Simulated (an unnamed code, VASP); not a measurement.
**Cross-check of GeRu2C between VASP and the unnamed code**

Aim: how closely do two programs agree when they are given the same cell, functional and k mesh? The cell is invented: As first built, before any earlier steps moved the atoms: it takes the ZrC structure with some of its atoms replaced by other elements, volume scaled by an estimate. It may not be a known or stable phase. The cell comes out of the VASP series on this material, whose earlier steps may have relaxed, scaled or displaced it; both programs get it as it stands.

Method: plane waves, with VASP 6.6.1 beside it; electric field gradients at LDA and single point at LDA, in the unnamed code.

### 1. The starting structure

The structure is trigonal, space group R-3m (No. 166). Conventional cell: a = 2.920 Å, b = 2.920 Å, c = 19.182 Å, α = 90.00°, β = 90.00°, γ = 120.00°. Ru has 3 C at 2.08 Å and 3 Ge at 2.61 Å nearest. Ge has 6 Ru at 2.61 Å nearest. Nearest to C lie 6 Ru at 2.08 Å. As first built, before any earlier steps moved the atoms: sites of the ZrC structure (space group 225) filled with other elements, volume scaled by an estimate. Farther neighbours are not listed.

### 2. VASP: electric field gradients, LDA

Field gradients test the density near the nuclei, where the PAW reconstruction matters most.

Lines of VASP's logs that name or quote its potential files are left out.

INCAR reads:

```
SYSTEM = GeRu2C
PREC = Accurate
ENCUT = 520
EDIFF = 1E-07
NELM = 100
ISMEAR = 0
SIGMA = 0.05
LREAL = .FALSE.
ALGO = Normal
GGA = CA
NBANDS = 29
LORBIT = 11
LWAVE = .FALSE.
LCHARG = .FALSE.
KPAR = 2
LEFG = .TRUE.
LASPH = .TRUE.
```

POSCAR reads:

```
GeRu2C
1.0
    1.4601751065      0.8430326957      6.3939829417
   -1.4601751065      0.8430326957      6.3939829417
    0.0000000000     -1.6860653913      6.3939829417
Ru Ge C
2 1 1
Direct
    0.7701896776      0.7701896776      0.7701896776
    0.2298103224      0.2298103224      0.2298103224
    0.0000000000      0.0000000000      0.0000000000
    0.5000000000      0.5000000000      0.5000000000
```

KPOINTS reads:

```
Automatic mesh
0
Gamma
8 8 8
0 0 0
```

PAW data sets: Ru_pv, Ge_d and C (LDA family, release 64).

Command:

```
> mpirun -np 2 vasp_std
```

Numbers of over 12 decimals in the logs are rounded to 6 here.

Log:

```text
[banner, memory and clock lines left out]
running    2 mpi-ranks, on    1 nodes
 distrk:  each k-point on    1 cores,    2 groups
 distr:  one band on    1 cores,    1 groups

 POSCAR found type information on POSCAR RuGeC
 POSCAR found :  3 types and       4 ions
 LDA part: xc-table for (Slater(with rela. corr.)+CA(PZ))
 , standard interpolation
 POSCAR, INCAR and KPOINTS ok, starting setup
 FFT: planning ... GRIDC
 FFT: planning ... GRID_SOFT
 FFT: planning ... GRID
 WAVECAR not read
 entering main loop
       N       E                     dE             d eps       ncg     rms          rms(c)
DAV:   1     0.481356682156E+03    0.48136E+03   -0.25518E+04  4832   0.343E+03
DAV:   2     0.732325303224E+01   -0.47403E+03   -0.45744E+03  3838   0.775E+02
DAV:   3    -0.369875456709E+02   -0.44311E+02   -0.42378E+02  4148   0.157E+02
DAV:   4    -0.387818591199E+02   -0.17943E+01   -0.17800E+01  4351   0.332E+01
DAV:   5    -0.388380564986E+02   -0.56197E-01   -0.56168E-01  4703   0.584E+00    0.309E+01
DAV:   6    -0.366463276742E+02    0.21917E+01   -0.16800E+01  4507   0.287E+01    0.816E+00
DAV:   7    -0.361194044615E+02    0.52692E+00   -0.44503E+00  4188   0.173E+01    0.895E+00
DAV:   8    -0.360225086335E+02    0.96896E-01   -0.58814E-01  4194   0.529E+00    0.203E+00
DAV:   9    -0.360021246526E+02    0.20384E-01   -0.43458E-02  4329   0.180E+00    0.245E-01
DAV:  10    -0.360022419842E+02   -0.11733E-03   -0.10035E-02  4280   0.647E-01    0.176E-01
DAV:  11    -0.360022339820E+02    0.80022E-05   -0.80392E-04  4984   0.344E-01    0.839E-02
DAV:  12    -0.360021995395E+02    0.34443E-04   -0.12015E-04  4863   0.123E-01    0.171E-02
DAV:  13    -0.360021995266E+02    0.12921E-07   -0.17600E-05  4511   0.383E-02    0.648E-03
DAV:  14    -0.360021993031E+02    0.22354E-06   -0.15637E-06  4553   0.819E-03    0.134E-03
DAV:  15    -0.360021992832E+02    0.19811E-07   -0.13187E-07  2694   0.370E-03
ion   1
     0.0000000    -0.0000000     0.0000012    -1.0469862     0.0000000    -0.0000985
     0.0000541    -0.0000000     0.0000012    -1.0469862     0.0000000    -0.0000985
     0.0000746    -0.0000000     0.0000012    -1.0469862     0.0000000    -0.0000985
     0.0001027    -0.0000000     0.0000012    -1.0469861     0.0000000    -0.0000985
     0.0001414    -0.0000000     0.0000012    -1.0469860     0.0000000    -0.0000985

     0.0000000    -0.0000000     0.0000111     3.5707191     0.0000000    -0.0045621
     0.0000541    -0.0000000     0.0000111     3.5719958     0.0000000    -0.0045617
     0.0000746    -0.0000000     0.0000111     3.5728792     0.0000000    -0.0045614
     0.0001027    -0.0000000     0.0000111     3.5744119     0.0000000    -0.0045610
     0.0001414    -0.0000000     0.0000111     3.5770510     0.0000000    -0.0045603

ion   2
     0.0000000    -0.0000000     0.0000012    -1.0469862     0.0000000    -0.0000985
     0.0000541    -0.0000000     0.0000012    -1.0469862     0.0000000    -0.0000985
     0.0000746    -0.0000000     0.0000012    -1.0469862     0.0000000    -0.0000985
     0.0001027    -0.0000000     0.0000012    -1.0469861     0.0000000    -0.0000985
     0.0001414    -0.0000000     0.0000012    -1.0469860     0.0000000    -0.0000985

     0.0000000    -0.0000000     0.0000111     3.5707191     0.0000000    -0.0045621
     0.0000541    -0.0000000     0.0000111     3.5719958     0.0000000    -0.0045617
     0.0000746    -0.0000000     0.0000111     3.5728792     0.0000000    -0.0045614
     0.0001027    -0.0000000     0.0000111     3.5744119     0.0000000    -0.0045610
     0.0001414    -0.0000000     0.0000111     3.5770510     0.0000000    -0.0045603

ion   3
     0.0000000    -0.0000000    -0.0000000     0.5304289    -0.0000000    -0.0000753
     0.0000487    -0.0000000    -0.0000000     0.5304290    -0.0000000    -0.0000753
     0.0000636    -0.0000000    -0.0000000     0.5304290    -0.0000000    -0.0000753
     0.0000831    -0.0000000    -0.0000000     0.5304291    -0.0000000    -0.0000753
     0.0001085    -0.0000000    -0.0000000     0.5304292    -0.0000000    -0.0000753

     0.0000000    -0.0000000    -0.0000001   132.5953099    -0.0000000    -0.0013551
     0.0000487    -0.0000000    -0.0000001   132.5906196    -0.0000000    -0.0013551
     0.0000636    -0.0000000    -0.0000001   132.5884330    -0.0000000    -0.0013551
     0.0000831    -0.0000000    -0.0000001   132.5851403    -0.0000000    -0.0013551
     0.0001085    -0.0000000    -0.0000001   132.5802093    -0.0000000    -0.0013551

ion   4
     0.0000000     0.0000000     0.0000000    -0.0494007     0.0000000    -0.0000264
     0.0000266     0.0000000     0.0000000    -0.0494007     0.0000000    -0.0000264
     0.0000367     0.0000000     0.0000000    -0.0494007     0.0000000    -0.0000264
     0.0000505     0.0000000     0.0000000    -0.0494007     0.0000000    -0.0000264
     0.0000695     0.0000000     0.0000000    -0.0494007     0.0000000    -0.0000264

     0.0000000     0.0000000     0.0000000    -0.1254767     0.0000000    -0.0000432
     0.0000266     0.0000000     0.0000000    -0.1254767     0.0000000    -0.0000432
     0.0000367     0.0000000     0.0000000    -0.1254767     0.0000000    -0.0000432
     0.0000505     0.0000000     0.0000000    -0.1254766     0.0000000    -0.0000432
     0.0000695     0.0000000     0.0000000    -0.1254766     0.0000000    -0.0000432

   1 F= -.36002199E+02 E0= -.36000070E+02  d E =-.425916E-02
```

From OUTCAR (step 2):

```text
ion  position               nearest neighbor table
   1  0.770  0.770  0.770-   4 2.08   4 2.08   4 2.08   3 2.61   3 2.61   3 2.61   2 2.95   2 2.95
                             2 2.95
   2  0.230  0.230  0.230-   4 2.08   4 2.08   4 2.08   3 2.61   3 2.61   3 2.61   1 2.95   1 2.95
                             1 2.95
   3  0.000  0.000  0.000-   1 2.61   1 2.61   2 2.61   2 2.61   1 2.61   2 2.61
   4  0.500  0.500  0.500-   2 2.08   2 2.08   1 2.08   1 2.08   2 2.08   1 2.08

  LATTYP: Found a trigonal (rhomboedric) cell.
 ALAT       =     6.6125511965
 COS(alpha) =     0.9024781494

 Subroutine GETGRP returns: Found 12 space group operations
 (whereof 12 operations were pure point group operations)

The static configuration has the point symmetry D_3d.

 Found     65 irreducible k-points:

   k-points           NKPTS =     65   k-points in BZ     NKDIM =     65   number of bands    NBANDS=     29

   dimension x,y,z NGX =    50 NGY =   50 NGZ =   50
   dimension x,y,z NGXF=   100 NGYF=  100 NGZF=  100

   ENCUT  =  520.0 eV  38.22 Ry    6.18 a.u.  12.29 12.29 12.29*2*pi/ulx,y,z

   NELECT =      46.0000    total number of electrons

 k-points in reciprocal lattice and weights: Automatic mesh
   0.00000000  0.00000000  0.00000000       0.002
   0.12500000  0.00000000 -0.00000000       0.012
   0.25000000  0.00000000 -0.00000000       0.012
   0.37500000 -0.00000000 -0.00000000       0.012
   0.50000000  0.00000000 -0.00000000       0.006
   0.12500000  0.12500000 -0.00000000       0.012
   0.25000000  0.12500000 -0.00000000       0.023
   0.37500000  0.12500000 -0.00000000       0.023
   0.50000000  0.12500000 -0.00000000       0.023
[...]
-0.37500000  0.50000000  0.37500000       0.012
   0.50000000  0.50000000  0.50000000       0.002

 average (electrostatic) potential at core
       1 -68.4749       2 -68.4749       3 -68.5734       4 -48.6695

 E-fermi :  11.6867

 k-point     1 :       0.0000    0.0000    0.0000
  band No.  band energies     occupation
    ...
     20       8.9440      2.00000
     21       9.9463      2.00000
     22       9.9463      2.00000
     23      10.8066      2.00000
     24      10.8066      2.00000
     25      13.0913      0.00000
     26      15.5129      0.00000
     27      15.5129      0.00000
     28      17.0108      0.00000
     29      20.6260      0.00000

 k-point     2 :       0.1250    0.0000   -0.0000
  band No.  band energies     occupation
    ...
     20       9.2420      2.00000
     21       9.7941      2.00000
     22       9.8916      2.00000
     23      10.8731      2.00000
     24      10.9064      2.00000
     25      13.7213      0.00000
     26      15.3438      0.00000
     27      15.7028      0.00000
     28      17.5998      0.00000
     29      18.0829      0.00000

 k-point     3 :       0.2500    0.0000   -0.0000
  band No.  band energies     occupation
    ...
     20       9.6641      2.00000
     21       9.8338      2.00000
     22      10.3218      2.00000
     23      10.9682      2.00000
     24      10.9789      2.00000
     25      13.9488      0.00000
     26      14.6090      0.00000
     27      15.9313      0.00000
     28      16.0909      0.00000
     29      18.1852      0.00000

  Total        0.0040695      0.0040695     -0.0382097      0.0000000     -0.0000000      0.0000000
  in kB        0.1380639      0.1380640     -1.2963190      0.0000000     -0.0000000      0.0000000
  external PRESSURE =      -0.3400637 kB  Pullay stress =       0.0000000 kB

  energy-cutoff  :      520.00
  volume of cell :       47.23
      direct lattice vectors                 reciprocal lattice vectors
     1.460175106  0.843032696  6.393982942     0.342424684  0.197698936  0.052132346
    -1.460175106  0.843032696  6.393982942    -0.342424684  0.197698936  0.052132346
     0.000000000 -1.686065391  6.393982942     0.000000000 -0.395397871  0.052132346

 POSITION                                       TOTAL-FORCE (eV/Angst)
 -----------------------------------------------------------------------------------
      0.00000      0.00000     14.77374         0.000000      0.000000      0.005091
      0.00000      0.00000      4.40821         0.000000     -0.000000     -0.005091
      0.00000      0.00000      0.00000        -0.000000      0.000000      0.000000
      0.00000      0.00000      9.59097         0.000000     -0.000000     -0.000000
 -----------------------------------------------------------------------------------
    total drift:                                0.000000      0.000000     -0.000000

  FREE ENERGIE OF THE ION-ELECTRON SYSTEM (eV)
  ---------------------------------------------------
  free  energy   TOTEN  =       -36.0021992832 eV

  energy  without entropy=      -35.9979401200  energy(sigma->0) =      -36.00006970

 Electric field gradients after diagonalization (V/A^2)
 (convention: |V_zz| > |V_xx| > |V_yy|)
----------------------------------------------------------------------
 ion       V_xx      V_yy      V_zz     asymmetry (V_yy - V_xx)/ V_zz
----------------------------------------------------------------------
   1       1.991     1.981    -3.971       0.002
   2       1.991     1.981    -3.971       0.002
   3      82.725    82.722  -165.447       0.000
   4       0.151     0.151    -0.302       0.000
----------------------------------------------------------------------

 total charge
# of ion       s       p       d       tot
------------------------------------------
    1        0.321   6.310   6.196  12.828
    2        0.321   6.310   6.196  12.828
    3        1.156   1.181  10.107  12.444
    4        0.867   1.499   0.000   2.366
--------------------------------------------------
tot          2.666  15.300  22.500  40.466

[... 3 further parts left out ...]
```

The run ends at a pressure of -0.03 GPa, with forces up to 0.0051 eV/Å.

### 3. The unnamed code: electric field gradients, LDA

The unnamed code runs on its default PAW (the set named soft_2) files.

The same cell, functional (in two slightly different forms), mesh and smearing now go to the unnamed code, which takes its cutoff from its data sets.

input.yaml reads:

```yaml
crystal:
  lattice:
    - [1.4601751065, 0.8430326957, 6.3939829417]
    - [-1.4601751065, 0.8430326957, 6.3939829417]
    - [0.0, -1.6860653913, 6.3939829417]
  atoms:
    - { symbol: Ru, position: [0.7701896776, 0.7701896776, 0.7701896776] }
    - { symbol: Ru, position: [0.2298103224, 0.2298103224, 0.2298103224] }
    - { symbol: Ge, position: [0.0, 0.0, 0.0] }
    - { symbol: C, position: [0.5, 0.5, 0.5] }
hamiltonian:
  xc: lda
  pseudopotentials: { kind: paw }
kpoints:
  mp_grid: { grid: [8, 8, 8] }
scf:
  occupations: { method: gaussian, width: 0.05 }
  n_extra_bands: 5
output:
  forces: true
  stress: true
  eigenvalues: true
  efg: {}
```

Command:

```
> dft run input.yaml --threads 2 --pin off --max-ram 4608MiB --backend cpu --events-out ev --progress --plain --runs-dir out
```

Log:

```text
basis.fft_grid_basis auto: the FFT boxes are laid along the combinations [[1, 0, -1], [0, 1, -1], [0, 0, 1]] of the cell's own vectors, 2.920, 2.920 and 6.613 Å long. The dense box has 20×20×45 points. Along the cell's own vectors, as sized, it would have 45×45×45, 5.06 times as many. Of the 12 symmetry operations that the crystal satisfies within crystal.symmetry.tolerance (time reversal apart; of a slab, those that [...]
scf.n_extra_bands = 5 over 25 filled bands (N_el = 50.0): the run solves 30 bands
Ru: output.efg is read without spin–orbit coupling, which moves field gradients at and beside such atoms by some per cent and up to a factor of two; PAW files take it under magnetization.noncollinear and magnetization.spin_orbit
Engine: dft, aarch64-unknown-linux-gnu
Pseudopotentials: kind: paw
Pseudopotential: Ru, paw, valence charge 16, recommended cutoff 420 eV (normal), Ru.paw
Pseudopotential: Ge, paw, valence charge 14, recommended cutoff 420 eV (normal), Ge.paw
Pseudopotential: C, paw, valence charge 4, recommended cutoff 420 eV (normal), C.paw
Functional definition: SPW92
  exchange = slater_x
  correlation = pw_c
Crystal: 4 atoms, lattice volume = 47.225 Å³
Basis set: ecut = 420 eV, 909 PW (Γ), FFT grids on a1−a3, a2−a3, a3
Bands: 30, of which v1, the nominal top of the filled ones, is band 25 counted from 1 (24 counted from 0)
Symmetry: 12 space group operations
Space group: R-3m (ITA 166), of the structure as read, at distance tolerance 3.6e-5 Å
k-points: 65 of 512
Non-local potential: Ru, projectors of the file, l = 0: 3, l = 1: 2, l = 2: 2, l = 3: 1
Non-local potential: Ge, projectors of the file, l = 0: 2, l = 1: 2, l = 2: 3, l = 3: 1
Non-local potential: C, projectors of the file, l = 0: 2, l = 1: 2, l = 2: 1
PAW form: soft (Blöchl's): semilocal exchange-correlation on the pseudo side does not see the compensation charge
PAW frozen core: Ru, regenerated for the run's functional, and the local potential with it (the file was generated under x = pbe(κ = 0.804, μ = 0.219515), c = pbe(β = 0.066725))
PAW frozen core: Ge, regenerated for the run's functional, and the local potential with it (the file was generated under x = pbe(κ = 0.804, μ = 0.219515), c = pbe(β = 0.066725))
PAW frozen core: C, regenerated for the run's functional, and the local potential with it (the file was generated under x = pbe(κ = 0.804, μ = 0.219515), c = pbe(β = 0.066725))
PAW one-centre angular grid: Ru, 590 points (default); XC on 64 Gauss nodes
PAW one-centre angular grid: Ge, 590 points (default); XC on 64 Gauss nodes
PAW one-centre angular grid: C, 110 points (default); XC on 64 Gauss nodes
Initial density: superposition of atomic densities (neutral atoms: chi_scale 0, normalization atom), corrected by the library's trained network
Initial wavefunctions: pseudopotential atomic-orbital guess
Functional: x = slater, c = lda
SCF iter   1: F=—  HF=-15974.594558 eV  |F-HF|=—  |Δ(HF+E_count)|=         —  Δρ=1.07e-2  dr2=6.88e-2  ethr=1.77e-3  ⟨swp⟩=5.5  Hψ=7541  notcnv=0
preconditioner: auto → Kerker (q_TF=auto, 2.754 Å⁻¹)  [metal: Δε(μ)=0.017 eV  Ē_g=13.346 eV  σ=0.050 eV  W_gap=0.19  n_scr=16 (ndim 8)  ℏωp=31.5 eV  f_vac=0.000  D(μ)=3.41/eV (n_scr^D=42)]
SCF iter   2: F=—  HF=-15974.587775 eV  |F-HF|=—  |Δ(HF+E_count)|=   6.78e-3  Δρ=5.40e-3  dr2=2.46e-2  ethr=1.38e-4  ⟨swp⟩=1.0  Hψ=2472  notcnv=0
SCF iter   3: F=—  HF=-15974.584705 eV  |F-HF|=—  |Δ(HF+E_count)|=   3.07e-3  Δρ=9.95e-4  dr2=7.57e-4  ethr=4.92e-5  ⟨swp⟩=2.0  Hψ=2501  notcnv=0
SCF iter   4: F=—  HF=-15974.584365 eV  |F-HF|=—  |Δ(HF+E_count)|=   3.40e-4  Δρ=5.36e-4  dr2=3.21e-4  ethr=1.51e-6  ⟨swp⟩=2.0  Hψ=2865  notcnv=0
SCF iter   5: F=—  HF=-15974.584289 eV  |F-HF|=—  |Δ(HF+E_count)|=   7.66e-5  Δρ=1.72e-4  dr2=9.62e-6  ethr=6.41e-7  ⟨swp⟩=2.0  Hψ=2940  notcnv=0
SCF iter   6: F=—  HF=-15974.584289 eV  |F-HF|=—  |Δ(HF+E_count)|=   6.70e-7  Δρ=3.36e-5  dr2=1.13e-6  ethr=1.92e-8  ⟨swp⟩=2.0  Hψ=3223  notcnv=0  defer=2
SCF iter   7: F=-15974.584289 eV  HF=-15974.584289 eV  |F-HF|=1.82e-8  |Δ(HF+E_count)|=   2.15e-7  Δρ=9.76e-6  dr2=4.31e-8  ethr=2.00e-10  ⟨swp⟩=4.8  Hψ=8825  notcnv=0
SCF 1 converged in 7 iterations: F = -15974.584289 eV  dr2 = 4.31e-8
  greatest PAW one-centre occupation: 0.999 electrons in one spin orbital (limit 2), on the Ru atom at site 1 (counted from 0), in its partial waves of l = 0
SCF converged after 7 iterations
Free energy (F): -15974.584289 eV
Harris-Foulkes:  -15974.584289 eV  (|F-HF|=1.82e-8)
Internal energy: -15974.579995 eV  (E = F + TS)
E sigma→0 (E₀):  -15974.582142 eV
Entropy (-TS):   -0.004294 eV (-1.073 meV/atom)
Fermi energy:    19.842453 eV
--- Per-component energies (eV) ---
  E_band       = -182.311747
  E_kinetic    = 1237.237261
  E_local      = -4676.774082  (includes V_loc(G=0)·N_el)
  E_nonlocal   = 1150.475267
  E_hartree    = 1743.790079
  E_xc         = -504.522335
  E_vxc        = -605.633873  (∫ρ·V_xc dr)
  E_paw        = -8716.926890  (= ΣΔE_a)
  E_vpaw       = -775.198449  (= ΣTr[D̂ρ^β])
  E_aug_tail   = -0.000253  (compensation charges beyond the density's cutoff)
  E_ewald      = -6210.973572
  E_core_change = 3.114529  (= ΣΔE_core)
  E_smearing   = -0.004294  (= −TS)
  E_closure    = -0.000000  (closes the sum)
  Σ components = -15974.584289   (vs F -15974.584289, Δ=0.00e0)
--- Forces (eV/Å), atoms counted from 1 ---
  atom   1  Ru     0.00000000     0.00000000     0.03825639
  atom   2  Ru     0.00000000    -0.00000000    -0.03825639
  atom   3  Ge    -0.00000000     0.00000000    -0.00000000
  atom   4  C      0.00000000    -0.00000000     0.00000000
  max |Σ_I F_I| component: 9.25e-18 eV/Å
--- Stress (GPa, compression-positive) ---
       -0.873917       0.000000       0.000000
        0.000000      -0.873917      -0.000000
        0.000000      -0.000000      -1.137824
  P = ⅓ Tr σ = -0.9619 GPa (-9.619 kbar)
--- PAW observables at the nuclei: V_zz in 10²¹ V/m², potentials from the cell's mean, atoms counted from 1 ---
  atom   1  Ru V_zz =    -0.127684   η = 0.0000   by run symmetry: allowed
            electrostatic potential = -6801.956988 V   contact ρ = none
  atom   2  Ru V_zz =    -0.127684   η = 0.0000   by run symmetry: allowed
            electrostatic potential = -6801.956988 V   contact ρ = none
  atom   3  Ge V_zz =   -16.971542   η = 0.0000   by run symmetry: allowed
            electrostatic potential = -4333.506069 V   contact ρ = none
  atom   4  C  V_zz =    -0.009164   η = 0.0000   by run symmetry: allowed
            electrostatic potential = -426.521991 V   contact ρ = none
--- Band table (eV; the first three rows and the last of 65) ---
  k-point 0: bands = [... 21 lower, 17.1040, 18.1082, 18.1082, 18.9622, 18.9622, 21.2486, 23.6708, 23.6708, ... 1 higher]
  k-point 1: bands = [... 21 lower, 17.4016, 17.9555, 18.0502, 19.0289, 19.0625, 21.8786, 23.4982, 23.8600, ... 1 higher]
  k-point 2: bands = [... 21 lower, 17.8244, 17.9897, 18.4809, 19.1248, 19.1344, 22.1044, 22.7591, 24.0870, ... 1 higher]
  k-point 64: bands = [... 21 lower, 17.0644, 18.0297, 18.0297, 18.9025, 18.9025, 21.0859, 24.1473, 24.1473, ... 1 higher]
```

It took 4.1 s on 2 threads of Arm Neoverse V1, shared host; peak memory 0.42 GiB.

The run ends at a pressure of -0.96 GPa, with forces up to 0.038 eV/Å.

(Part 1 of 2 ends here.)

[Lines on the potential files, build, host, timing and source positions are cut from VASP's logs without a mark.]

[Logs are printed without paths, hosts, clocks, repeated set-up lines and the standing remarks that a program may print on its own settings, such as how far it seeks lower states.]

[Hosts, paths, dates, database ids (printed as entryN), source tags and the programs' standing remarks are cut or masked in the printed files.]
